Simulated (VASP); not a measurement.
The cell holds one NaI (rock salt) (110) slab, with vacuum along c, ions free to move until forces fall under 0.03 eV/Å, no reconstruction beyond this cell, dipole correction on. Ionisation potential and electron affinity count from the cell's own band edges, surface states included.

Given:

```
NaI
1.0
    4.61320     0.00000     0.00000
    0.00000     6.52405     0.00000
    0.00000     0.00000    24.35169
Na I
4 4
Direct
  0.00000   0.00000   0.37100
  0.50000   0.50000   0.44267
  0.00000   0.00000   0.55733
  0.50000   0.50000   0.62900
  0.50000   0.00000   0.45550
  0.00000   0.50000   0.35423
  0.50000   0.00000   0.64577
  0.00000   0.50000   0.54450
```

Calculation: PBE GGA, VASP's PBE PAW potentials (set 64) (plane waves; VASP 6.6.1). Numerical set-up: 400 eV cut-off, 5×3×1 Γ-centred mesh, Gaussian smearing of 0.050 eV, potentials Na_pv I.

Slab and bulk use different k-meshes, so the surface energy is good to a few per cent at best. Unless said otherwise, spin-orbit coupling is left out, though it shifts the bands of the heavy elements here.

### Question
Predict its surface energy, ionisation potential, electron affinity, band gap (on the k-mesh).

### Answer

```json
{
 "surface_energy": "11 meV/Å^2",
 "ionisation_potential": "5.72 eV",
 "electron_affinity": "2.49 eV",
 "band gap (on the k-mesh)": "3.24 eV"
}
```

The cell is a thin slab with vacuum, built from NaI (rock salt): (110) face.
